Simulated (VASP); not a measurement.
Data:

```
CELL_PARAMETERS angstrom
      0.00000     2.81726     2.81726
      2.81726     0.00000     2.81726
      2.81726     2.81726     0.00000
ATOMIC_POSITIONS crystal
  Zn 0.00000 0.00000 0.00000
  Se 0.25000 0.25000 0.25000
```

These are PBEsol GGA, VASP's PBE PAW potentials (set 64) (plane waves; VASP) values and carry that method's errors. Numerical set-up: 480 eV cut-off, 8×8×8 Γ-centred mesh, Gaussian smearing of 0.050 eV, potentials Zn Se.

Each relaxation starts from this cell; other phases were not tried.

**Question.** The cell is relaxed at 5 GPa. What happens?

**Answer.** The volume per atom goes from 22.36 to 21.00 Å³ (-6.1 %), and the cell becomes a = 5.5181 Å, b = 5.5181 Å, c = 5.5181 Å, α = 90.00°, β = 90.00°, γ = 90.00°, space group F-43m. The gap on the mesh goes from 1.24 to 1.50 eV.

**Question.** The cell is relaxed at 30 GPa. What happens?

**Answer.** The volume per atom goes from 22.36 to 17.35 Å³ (-22.4 %), and the cell becomes a = b = c = 5.1775 Å, α = β = γ = 90.00°, space group F-43m. The gap on the mesh goes from 1.24 to 2.08 eV.

Failed runs are left out, and for metals the shear rows, which the mesh's noise covers.

The compound is ZnSe in the zinc blende structure.
